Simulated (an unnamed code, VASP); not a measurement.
# GeS: VASP beside the unnamed code, part 2 of 2

Aim: how closely do two programs agree when they are given the same cell, functional and k mesh? The structure shown is the end of the unnamed-code relaxation below.

VASP 6.6.1 and the unnamed code.

So far: The starting structure; the unnamed code: relaxation, PBE with D3(BJ).

### 3. VASP: single point, PBE with D3(BJ)

Level of this step: PBE with D3(BJ); plane waves and PAW (Ge_d, S) (VASP).

The same cell, functional, mesh and smearing now go to VASP, with its own data sets.

Lines of VASP's logs that name or quote its potential files are left out.

INCAR

```
SYSTEM = GeS
PREC = Accurate
ENCUT = 410
EDIFF = 1E-06
NELM = 120
ISMEAR = -1
SIGMA = 0.02
LREAL = .FALSE.
ALGO = Normal
GGA = PE
IVDW = 12
NBANDS = 74
LORBIT = 11
LWAVE = .FALSE.
LCHARG = .FALSE.
ISIF = 2
LDIPOL = .TRUE.
IDIPOL = 3
DIPOL = 0.5 0.5 0.5
LVHAR = .TRUE.
LASPH = .TRUE.
GGA_COMPAT = .FALSE.
EFERMI = MIDGAP
NELMDL = -8
KPAR = 2
```

POSCAR

```
GeS
1.0
    4.3338973762      0.0000000000      0.0000000000
    0.0000000000      3.6820976532      0.0000000000
    0.0000000000      0.0000000000     53.5000000000
Ge S
6 6
Direct
    0.1252523490      0.2500000000      0.3761600973
    0.6287166064      0.7500000000      0.4250100885
    0.8691569988      0.7500000000      0.5249627563
    0.3691569988      0.2500000000      0.4750372437
    0.1287166064      0.2500000000      0.5749899115
    0.6252523490      0.7500000000      0.6238399027
    0.5011873766      0.7500000000      0.3804402340
    0.0041088186      0.2500000000      0.4203084511
    0.4975778507      0.2500000000      0.5198208165
    0.9975778507      0.7500000000      0.4801791835
    0.5041088186      0.7500000000      0.5796915489
    0.0011873766      0.2500000000      0.6195597660
```

KPOINTS

```
Automatic mesh
0
Gamma
6 6 1
0 0 0
```

PAW data sets: Ge_d and S (PBE family, release 64).

Command:

```sh
mpirun -np 2 vasp_std
```

Numbers of over 12 decimals in the logs are rounded to 6 here.

Output:

```text
[banner, memory and clock lines left out]
running    2 mpi-ranks, on    1 nodes
 distrk:  each k-point on    1 cores,    2 groups
 distr:  one band on    1 cores,    1 groups

 POSCAR found type information on POSCAR GeS
 POSCAR found :  2 types and      12 ions
 LDA part: xc-table for (Slater+PW92), standard interpolation
|                                                                             |
|           W    W    AA    RRRRR   N    N  II  N    N   GGGG   !!!           |
|           W    W   A  A   R    R  NN   N  II  NN   N  G    G  !!!           |
|           W    W  A    A  R    R  N N  N  II  N N  N  G       !!!           |
|           W WW W  AAAAAA  RRRRR   N  N N  II  N  N N  G  GGG   !            |
|           WW  WW  A    A  R   R   N   NN  II  N   NN  G    G                |
|           W    W  A    A  R    R  N    N  II  N    N   GGGG   !!!           |
|                                                                             |
|     One of the lattice vectors is very long (>50 A), but AMIN is rather     |
|     large. This can spoil convergence since charge sloshing might occur     |
|     along the long lattice vector. If problems with convergence are         |
|     observed, try to decrease AMIN to a smaller value (e.g. 0.01).          |
|     Note: This warning only applies if the self-consistency cycle is        |
|     used.                                                                   |
|                                                                             |

 POSCAR, INCAR and KPOINTS ok, starting setup
 FFT: planning ... GRIDC
 FFT: planning ... GRID_SOFT
 FFT: planning ... GRID
 WAVECAR not read
 entering main loop
       N       E                     dE             d eps       ncg     rms          rms(c)
DAV:   1     0.117995594184E+04    0.11800E+04   -0.48739E+04  2818   0.178E+03
DAV:   2     0.155216953730E+03   -0.10247E+04   -0.99338E+03  3080   0.446E+02
DAV:   3    -0.400543379783E+02   -0.19527E+03   -0.19176E+03  3270   0.181E+02
DAV:   4    -0.553279398824E+02   -0.15274E+02   -0.15007E+02  2698   0.563E+01
DAV:   5    -0.561249841012E+02   -0.79704E+00   -0.79426E+00  3504   0.124E+01
DAV:   6    -0.561459326449E+02   -0.20949E-01   -0.20938E-01  3384   0.184E+00
DAV:   7    -0.561466968847E+02   -0.76424E-03   -0.76415E-03  3614   0.332E-01
DAV:   8    -0.561467291431E+02   -0.32258E-04   -0.32256E-04  3448   0.647E-02    0.151E+01
DAV:   9    -0.548432917128E+02    0.13034E+01   -0.29312E+00  3076   0.684E+00    0.103E+01
DAV:  10    -0.548486700631E+02   -0.53784E-02   -0.11320E+00  3176   0.339E+00    0.157E+00
DAV:  11    -0.548171057151E+02    0.31564E-01   -0.15187E-01  2960   0.207E+00    0.592E-01
DAV:  12    -0.548159421604E+02    0.11636E-02   -0.23437E-02  2888   0.610E-01    0.226E-01
DAV:  13    -0.548158368630E+02    0.10530E-03   -0.16142E-03  3040   0.205E-01    0.957E-02
DAV:  14    -0.548154560368E+02    0.38083E-03   -0.36339E-04  2828   0.105E-01    0.379E-02
[...]
DAV:  22    -0.548161830935E+02   -0.74848E-04   -0.13605E-06  1836   0.367E-03    0.120E-03
DAV:  23    -0.548161999077E+02   -0.16814E-04   -0.37212E-07  1860   0.200E-03    0.135E-03
DAV:  24    -0.548162090244E+02   -0.91166E-05   -0.11123E-07  1742   0.171E-03    0.490E-04
DAV:  25    -0.548162199676E+02   -0.10943E-04   -0.25719E-07  1726   0.180E-03    0.625E-04
DAV:  26    -0.548162216302E+02   -0.16626E-05   -0.29046E-08  1696   0.122E-03    0.356E-04
DAV:  27    -0.548162242099E+02   -0.25797E-05   -0.62000E-08  1718   0.812E-04    0.108E-04
DAV:  28    -0.548162252103E+02   -0.10005E-05   -0.18920E-08  1644   0.743E-04    0.106E-04
DAV:  29    -0.548162259149E+02   -0.70455E-06   -0.14662E-08  1686   0.507E-04
   1 F= -.58289363E+02 E0= -.58289363E+02  d E =-.415944E-16
```

OUTCAR, selected parts (step 3):

```text
ion  position               nearest neighbor table
   1  0.125  0.250  0.376-   8 2.42   7 2.47   7 2.47
   2  0.629  0.750  0.425-   7 2.45   8 2.47   8 2.47
   3  0.869  0.750  0.525-  10 2.46   9 2.46   9 2.46
   4  0.369  0.250  0.475-   9 2.46  10 2.46  10 2.46
   5  0.129  0.250  0.575-  12 2.45  11 2.47  11 2.47
   6  0.625  0.750  0.624-  11 2.42  12 2.47  12 2.47
   7  0.501  0.750  0.380-   2 2.45   1 2.47   1 2.47
   8  0.004  0.250  0.420-   1 2.42   2 2.47   2 2.47
   9  0.498  0.250  0.520-   4 2.46   3 2.46   3 2.46
  10  0.998  0.750  0.480-   3 2.46   4 2.46   4 2.46
  11  0.504  0.750  0.580-   6 2.42   5 2.47   5 2.47
  12  0.001  0.250  0.620-   5 2.45   6 2.47   6 2.47

  LATTYP: Found a simple orthorhombic cell.
 ALAT       =     3.6820976532
 B/A-ratio  =     1.1770185868
 C/A-ratio  =    14.5297613043

 Subroutine GETGRP returns: Found  4 space group operations
 (whereof  1 operations were pure point group operations)

The static configuration has the point symmetry C_1 .
 The point group associated with its full space group is C_2v.

 Found     16 irreducible k-points:

   k-points           NKPTS =     16   k-points in BZ     NKDIM =     16   number of bands    NBANDS=     74

   dimension x,y,z NGX =    30 NGY =   24 NGZ =  360
   dimension x,y,z NGXF=    60 NGYF=   48 NGZF=  720

   ENCUT  =  410.0 eV  30.13 Ry    5.49 a.u.   7.16  6.08 88.33*2*pi/ulx,y,z

   NELECT =     120.0000    total number of electrons

 k-points in reciprocal lattice and weights: Automatic mesh
   0.00000000  0.00000000  0.00000000       0.028
   0.16666667  0.00000000  0.00000000       0.056
   0.33333333  0.00000000  0.00000000       0.056
   0.50000000  0.00000000  0.00000000       0.028
   0.00000000  0.16666667  0.00000000       0.056
   0.16666667  0.16666667  0.00000000       0.111
   0.33333333  0.16666667  0.00000000       0.111
   0.50000000  0.16666667  0.00000000       0.056
   0.00000000  0.33333333  0.00000000       0.056
[...]
0.33333333  0.50000000  0.00000000       0.056
   0.50000000  0.50000000  0.00000000       0.028

 dipolmoment           0.000000      0.000000      0.000000 electrons x Angstroem

 average (electrostatic) potential at core
       1 -80.9969       2 -81.0725       3 -81.0779       4 -81.0779       5 -81.0725
       6 -80.9969       7 -93.3773       8 -93.5035       9 -93.4676      10 -93.4676
      11 -93.5035      12 -93.3773

 E-fermi :  -1.4020

 k-point     1 :       0.0000    0.0000    0.0000
  band No.  band energies     occupation
    ...
     56      -3.6798      2.00000
     57      -3.3898      2.00000
     58      -2.6196      2.00000
     59      -2.3101      2.00000
     60      -2.1183      2.00000
     61      -0.6857      0.00000
     62       0.0928      0.00000
     63       0.5806      0.00000
     64       0.6389      0.00000
     65       0.7276      0.00000
    ...

 k-point     2 :       0.1667    0.0000    0.0000
  band No.  band energies     occupation
    ...
     56      -3.3245      2.00000
     57      -2.9772      2.00000
     58      -2.8974      2.00000
     59      -2.5742      2.00000
     60      -2.3017      2.00000
     61      -0.5280      0.00000
     62       0.1966      0.00000
     63       0.5853      0.00000
     64       0.6995      0.00000
     65       0.8216      0.00000
    ...

 k-point     3 :       0.3333    0.0000    0.0000
  band No.  band energies     occupation
    ...
     56      -3.1574      2.00000
     57      -2.7095      2.00000
     58      -2.4057      2.00000
     59      -2.2576      2.00000
     60      -2.1314      2.00000
     61      -0.3744      0.00000
     62      -0.1557      0.00000
     63       0.0258      0.00000
     64       0.1451      0.00000
     65       0.5703      0.00000
    ...

 Edisp (eV)   -3.47314

  Total      -0.32215    -0.37722    -0.35642     0.00000     0.00000     0.00000
  in kB      -0.60457    -0.70792    -0.66888     0.00000     0.00000     0.00000
  external pressure =       -0.66 kB  Pullay stress =        0.00 kB

  energy-cutoff  :      410.00
  volume of cell :      853.74
      direct lattice vectors                 reciprocal lattice vectors
     4.333897376  0.000000000  0.000000000     0.230739197  0.000000000  0.000000000
     0.000000000  3.682097653  0.000000000     0.000000000  0.271584323  0.000000000
     0.000000000  0.000000000 53.500000000     0.000000000  0.000000000  0.018691589

 POSITION                                       TOTAL-FORCE (eV/Angst)
 -----------------------------------------------------------------------------------
      0.54283      0.92052     20.12457        -0.005777     -0.000000      0.000925
      2.72479      2.76157     22.73804        -0.009599      0.000000     -0.002660
      3.76684      2.76157     28.08551         0.007304      0.000000      0.000399
      1.59989      0.92052     25.41449         0.007304     -0.000000     -0.000399
      0.55784      0.92052     30.76196        -0.009599      0.000000      0.002660
      2.70978      2.76157     33.37543        -0.005777     -0.000000     -0.000925
      2.17209      2.76157     20.35355         0.006056      0.000000     -0.001083
      0.01781      0.92052     22.48650         0.006374      0.000000      0.002162
      2.15645      0.92052     27.81041        -0.004357      0.000000      0.001091
      4.32340      2.76157     25.68959        -0.004357      0.000000     -0.001091
      2.18476      2.76157     31.01350         0.006374      0.000000     -0.002162
      0.00515      0.92052     33.14645         0.006056     -0.000000      0.001083
 -----------------------------------------------------------------------------------
    total drift:                               -0.002730      0.000000     -0.000011

  FREE ENERGIE OF THE ION-ELECTRON SYSTEM (eV)
  ---------------------------------------------------
  free  energy   TOTEN  =       -58.2893627977 eV

  energy  without entropy=      -58.2893627977  energy(sigma->0) =      -58.28936280

 vacuum level on the upper side and lower side of the slab         2.822         2.822

 total charge
# of ion       s       p       d       tot
------------------------------------------
    1        1.317   0.797  10.031  12.146
    2        1.313   0.789  10.035  12.137
    3        1.312   0.789  10.035  12.136
    4        1.312   0.789  10.035  12.136
    5        1.313   0.789  10.035  12.137
    6        1.317   0.797  10.031  12.146
    7        1.353   2.337   0.000   3.690
    8        1.353   2.340   0.000   3.693
    9        1.354   2.336   0.000   3.690
   10        1.354   2.336   0.000   3.690
   11        1.353   2.340   0.000   3.693
   12        1.353   2.337   0.000   3.690
--------------------------------------------------
tot         16.005  18.777  60.203  94.984

[... 3 further parts left out ...]
```

### 4. Side by side

Known differences besides the potentials themselves: the unnamed code cuts the interaction across the vacuum, VASP repeats the sheet with a dipole correction (LDIPOL); the cutoff is 420 eV in the unnamed code and 410 eV in VASP. Total energies have different zeros and are not compared.

Both answers:

```
              quantity  unnamed  VASP  difference
gap on the k mesh (eV)   1.435  1.433      +0.003
```

The largest component of a force difference here is 8 meV/Å. A gap on the mesh is an upper bound, since the band edges may lie between its points. Where the cell holds vacuum, a pressure given here is an average over it and none of the material.

### 5. What came out

- difference in gap on the k mesh (single point, PBE with D3(BJ)): 0.0026 eV

In words: The difference in gap on the k mesh is 0.0026 eV (single point, PBE with D3(BJ)), within the 0.08 eV picked in this series as the mark of a large difference. Such differences can come from data sets, numerical settings and the points named under the comparisons, not from the functional's error against experiment.

[Lines on the potential files, build, host, timing and source positions are cut from VASP's logs without a mark.]

[Logs are printed without paths, hosts, clocks, repeated set-up lines and the standing remarks that a program may print on its own settings, such as how far it seeks lower states.]

[Hosts, paths, dates, database ids (printed as entryN), source tags and the programs' standing remarks are cut or masked in the printed files.]

[VASP runs that did not converge can be left out without a line of their own.]
